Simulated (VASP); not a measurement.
Method: PBE GGA, VASP's PBE PAW potentials (set 64) (plane waves; VASP 6.6.1).

A VASP calculation is set up with these files.

### KPOINTS
```
Automatic mesh
0
Gamma
11 11 11
0 0 0
```

POSCAR:
```
ZnCu2SnSe4
1
   -2.8648580000     2.8648580000     5.6985030000
    2.8648580000    -2.8648580000     5.6985030000
    2.8648580000     2.8648580000    -5.6985030000
Zn Cu Sn Se
1 2 1 4
Direct
  0.7500000000   0.2500000000   0.5000000000
  0.2500000000   0.7500000000   0.5000000000
  0.0000000000   0.0000000000   0.0000000000
  0.5000000000   0.5000000000   0.0000000000
  0.6297500000   0.6365300000   0.5262400000
  0.3634700000   0.8897100000   0.9932200000
  0.1102900000   0.1035100000   0.4737600000
  0.8964900000   0.3702500000   0.0067800000
```

### INCAR
```
PREC = Accurate
LREAL = .False.
ISMEAR = 1   # Methfessel-Paxton
ISIF = 2   # forces and stress, cell fixed
EDIFF = 1E-6
NELM = 100   # most electronic steps
SYSTEM = ZnCu2SnSe4
ENCUT = 300   # plane-wave cut-off (eV)
LASPH = .True.
LCHARG = .False.
LWAVE = .False.
LMAXMIX = 4   # l cut-off of mixed one-centre charges
ALGO = Normal   # blocked Davidson
GGA = PE   # PBE
SIGMA = 0.05   # width (eV)
```

POTCAR, in this order: Zn Cu Sn_d Se (PBE.64 set). Program: vasp_std.

Output

File OSZICAR:
```
       N       E                     dE             d eps       ncg     rms          rms(c)
DAV:   1     0.570440270135E+03    0.57044E+03   -0.23207E+04 16020   0.136E+03
DAV:   2     0.544908711988E+02   -0.51595E+03   -0.50315E+03 16041   0.384E+02
DAV:   3    -0.264180963966E+02   -0.80909E+02   -0.79414E+02 20907   0.165E+02
DAV:   4    -0.311593335458E+02   -0.47412E+01   -0.46900E+01 19733   0.407E+01
DAV:   5    -0.313607630433E+02   -0.20143E+00   -0.20106E+00 22215   0.889E+00    0.124E+01
DAV:   6    -0.314117386080E+02   -0.50976E-01   -0.33518E+01 24184   0.874E+01    0.953E+00
DAV:   7    -0.294716692173E+02    0.19401E+01   -0.81965E+00 20834   0.660E+01    0.479E+00
DAV:   8    -0.296795511504E+02   -0.20788E+00   -0.39597E+00 24765   0.230E+01    0.330E+00
DAV:   9    -0.295653814903E+02    0.11417E+00   -0.12442E+00 22055   0.183E+01    0.691E-01
DAV:  10    -0.295622761273E+02    0.31054E-02   -0.93623E-02 23144   0.547E+00    0.205E-01
DAV:  11    -0.295634111336E+02   -0.11350E-02   -0.12083E-02 24722   0.170E+00    0.141E-01
DAV:  12    -0.295634994564E+02   -0.88323E-04   -0.16109E-03 24904   0.935E-01    0.799E-02
DAV:  13    -0.295634919887E+02    0.74677E-05   -0.10262E-03 25290   0.532E-01    0.263E-02
DAV:  14    -0.295634990123E+02   -0.70235E-05   -0.16303E-04 24384   0.196E-01    0.134E-02
DAV:  15    -0.295635038934E+02   -0.48811E-05   -0.24697E-05 21058   0.426E-02    0.448E-03
DAV:  16    -0.295635046060E+02   -0.71268E-06   -0.11444E-06 13144   0.823E-03
   1 F= -.29563505E+02 E0= -.29563534E+02  d E =0.872600E-04
```

File OUTCAR:
```
------------------------ aborting loop because EDIFF is reached ----------------------------------------
  FORCE on cell =-STRESS in cart. coord.  units (eV):
  Direction    XX          YY          ZZ          XY          YZ          ZX
  --------------------------------------------------------------------------------------
  Total        1.3009657      1.3009657      1.4319484     -0.0000001      0.0000000      0.0000000
  in kB       11.1416484     11.1416484     12.2634027     -0.0000006      0.0000000      0.0000000
  external PRESSURE =      11.5155665 kB  Pullay stress =       0.0000000 kB
  volume of cell :      187.08
      direct lattice vectors                 reciprocal lattice vectors
    -2.864858000  2.864858000  5.698503000     0.000000000  0.174528720  0.087742342
     2.864858000 -2.864858000  5.698503000     0.174528720  0.000000000  0.087742342
     2.864858000  2.864858000 -5.698503000     0.174528720  0.174528720  0.000000000
 POSITION                                       TOTAL-FORCE (eV/Angst)
 -----------------------------------------------------------------------------------
      0.00000      2.86486      2.84925        -0.000000      0.000000     -0.000000
      2.86486      0.00000      2.84925        -0.000000      0.000000     -0.000000
      0.00000      0.00000      0.00000        -0.000000      0.000000     -0.000000
      0.00000      0.00000      5.69850        -0.000000      0.000000     -0.000000
      1.52703      1.48818      4.21712         0.113391      0.008289     -0.044338
      4.35304      1.33783      1.48138         0.008289     -0.113391      0.044338
      1.33783      1.37668     -1.48138        -0.113391     -0.008289     -0.044338
     -1.48818      1.52703      7.17989        -0.008289      0.113391      0.044338
 -----------------------------------------------------------------------------------
    total drift:                                0.000110      0.000110      0.000085
  FREE ENERGIE OF THE ION-ELECTRON SYSTEM (eV)
  ---------------------------------------------------
  free  energy   TOTEN  =       -29.5635046060 eV

  energy  without entropy=      -29.5635918660  energy(sigma->0) =      -29.56353369
```
(Selected blocks of OUTCAR.)

File OUTCAR:
```
 val. band max:        3.7954107800   @ k =   0.0909   0.0000   0.0000

 cond. band min:       3.8392272529   @ k =   0.0000   0.0000   0.0000


 Fermi energy:         3.8218725295

 k-point     1 :       0.0000    0.0000    0.0000
  band No.  band energies     occupation
      1     -18.3668      2.00000
      2     -18.3640      2.00000
      3     -18.3640      2.00000
      4     -18.3115      2.00000
      5     -18.3088      2.00000
      6     -10.4452      2.00000
      7      -9.2441      2.00000
      8      -9.2398      2.00000
      9      -9.2398      2.00000
     10      -4.0407      2.00000
     11      -3.2970      2.00000
     12      -3.2477      2.00000
     13      -3.2477      2.00000
     14      -3.2441      2.00000
     15      -3.1652      2.00000
     16      -1.6320      2.00000
     17      -1.0316      2.00000
     18      -0.7694      2.00000
     19      -0.2214      2.00000
     20      -0.2075      2.00000
     21      -0.2075      2.00000
     22       0.3768      2.00000
     23       0.3768      2.00000
     24       0.7689      2.00000
     25       0.7689      2.00000
     26       0.8037      2.00000
     27       1.5970      2.00000
     28       1.7543      2.00000
     29       1.8855      2.00000
     30       2.0968      2.00000
     31       2.1546      2.00000
     32       2.1546      2.00000
     33       2.2886      2.00000
     34       3.5988      2.00000
     35       3.7905      1.86397
     36       3.7905      1.86396
     37       3.8392      0.44992
     38       5.5521      0.00000
     39       6.1275      0.00000
     40       7.2442      0.00000
     41       7.2442      0.00000
     42       8.2553      0.00000
     43       8.5576      0.00000

 k-point     2 :       0.0909    0.0000    0.0000
  band No.  band energies     occupation
      1     -18.3667      2.00000
      2     -18.3639      2.00000
      3     -18.3639      2.00000
      4     -18.3113      2.00000
      5     -18.3088      2.00000
...
```

At this cut-off the stress carries a Pulay error, which pulls relaxed volumes low. Unless said otherwise, spin-orbit coupling is left out, though it shifts the bands of the heavy elements here.

The structure comes from a computed database's ZnCu2SnSe4 entry (space group I-4). The cell was not relaxed at this level. The run is one of a series of settings (KPOINTS 11×11×11 Γ-centred mesh against the base run), some of them coarse on purpose.
